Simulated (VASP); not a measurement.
Write the native input for VASP 6.6.1 that does the following.

* Task: single point
* Functional: PBEsol
* Potentials or basis: VASP PAW PBE potentials, release 64 (Ac, Te)
* Cutoff: 520 eV
* k mesh: 8 × 8 × 8
* Occupations: gaussian, width 0.05 eV
* Spin: no spin polarisation
* Dipole correction: no
* Further INCAR settings: ALGO = Normal; EDIFF = 1e-07; NBANDS = 16

The structure of AcTe lies in POSCAR:

```
AcTe
1.0
    0.0000000000      3.6854865304      3.6854865304
    3.6854865304      0.0000000000      3.6854865304
    3.6854865304      3.6854865304      0.0000000000
Ac Te
1 1
Direct
    0.0000000000      0.0000000000      0.0000000000
    0.2500000000      0.2500000000      0.2500000000
```

The cell comes from a database or a generator and needn't be the stable form of this composition.

One way to write it, as run:

INCAR

```
ALGO = Normal
EDIFF = 1E-7
ENCUT = 520
GGA = PS
ISIF = 2
ISMEAR = 0
LASPH = T
LCHARG = T
LELF = T
LREAL = F
LVHAR = T
LWAVE = F
NBANDS = 16
NELM = 60
PREC = Accurate
SIGMA = 0.05
```

KPOINTS

```
k-points
0
Gamma
  8 8 8
```

Potentials or basis: VASP PAW PBE potentials, release 64 (Ac, Te).

Launch:

```sh
$ cat potpaw_PBE.64/Ac/POTCAR potpaw_PBE.64/Te/POTCAR > POTCAR
$ mpirun -np 1 vasp_std > vasp.out
```

It gave:

```
Pressure               : 0.0 GPa
Band gap on the k mesh : none (metal or under the smearing width)
```

Caveat: the PAW data sets were made with another functional, which shifts forces and pressure a little; spin-orbit coupling is left out, which moves the levels of the heavy elements.

It took 42 s on 1 thread of AMD EPYC 9R45 96-Core Processor (Zen 5), on a shared host, peak memory 0.25 GiB.
